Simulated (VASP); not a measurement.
VASP runs on RuCl3 (space group P6_3/mcm) share one base input (LDA (Ceperley-Alder, Perdew-Zunger), plane waves, VASP's LDA PAW potentials (set 64)) and change the settings named in each case.

INCAR:
```
# general
SYSTEM  = RuCl3
PREC    = Accurate
ENCUT   = 300
LREAL   = .FALSE.
LASPH   = .TRUE.

# electronic loop
EDIFF   = 1E-6
NELM    = 100
ALGO    = Normal
LMAXMIX = 4

# smearing
ISMEAR  = -1
SIGMA   = 0.1

# ions
ISIF    = 2

# output
LWAVE   = .FALSE.
LCHARG  = .FALSE.
```

**KPOINTS**
```
Automatic
0
gamma
  3 3 3
0 0 0
```

### POSCAR
```
RuCl3
1
    6.1250000000     0.0000000000     0.0000000000
   -3.0625000000     5.3044060000     0.0000000000
    0.0000000000     0.0000000000     5.6530000000
Cl Ru
6 2
Direct
  0.3100000000   0.0000000000   0.2500000000
  0.3100000000   0.3100000000   0.7500000000
  0.0000000000   0.3100000000   0.2500000000
  0.6900000000   0.0000000000   0.7500000000
  0.6900000000   0.6900000000   0.2500000000
  0.0000000000   0.6900000000   0.7500000000
  0.0000000000   0.0000000000   0.0000000000
  0.0000000000   0.0000000000   0.5000000000
```

POTCAR, in this order: Cl Ru_pv (LDA.64 set). Program: vasp_std.

```
change                                                                                                                                                                                      E(σ→0) (eV/atom)  pressure (GPa)  largest force (eV/Å)  −TS (eV)
------------------------------------------------------------------------------------------------------------------------------------------------------------------------------------------  ----------------  --------------  --------------------  --------
base run                                                                                                                                                                                             -4.9058           -5.48                 0.806   -0.2220
GGA = PS, POTCAR Cl Ru_pv (PBE.64 set)                                                                                                                                                               -4.5819           -3.19                 0.633   -0.2221
GGA_COMPAT = .FALSE., LNONCOLLINEAR = .TRUE., LSORBIT = .TRUE., MAGMOM = 0.0 0.0 0.0 0.0 0.0 0.0 0.0 0.0 0.0 0.0 0.0 0.0 0.0 0.0 0.0 0.0 0.0 0.0 0.0 0.0 0.0 0.0 0.0 0.0, program vasp_ncl           -4.9454           -5.34                 0.789   -0.2127
KPOINTS 1×1×1 Γ-centred mesh                                                                                                                                                                         -4.8141           -4.01                 1.182   -0.1101
LDAU = .TRUE., LDAUJ = 0 0, LDAUL = -1 2, LDAUTYPE = 2, LDAUU = 0 8.0                                                                                                                                -3.0435           -2.84                 0.082   -0.0181
```
 Energies of different potentials or functionals have different zeros.  At 300 eV the pressure can carry a Pulay error.

Left out are runs that ran out of time, are held back, or changed the cell or the kind of run, fixed moments of cells without a moment, rows past the twelfth, gaps on odd meshes, pressures of charged cells and columns that move by less than the noise.

The structure comes from a measured RuCl3 entry of the Crystallography Open Database, whose conditions weren't checked. The cell was not relaxed at this level, forces remain on its atoms. This is the chain polymorph (β-RuCl3), not the layered α phase. No magnetic state was tried: the runs are not spin-polarised, and the one with spin–orbit coupling starts from zero moments. Ru³⁺ (d⁵) can carry a moment, so a magnetic state may lie lower, above all with the large U of 8 eV.
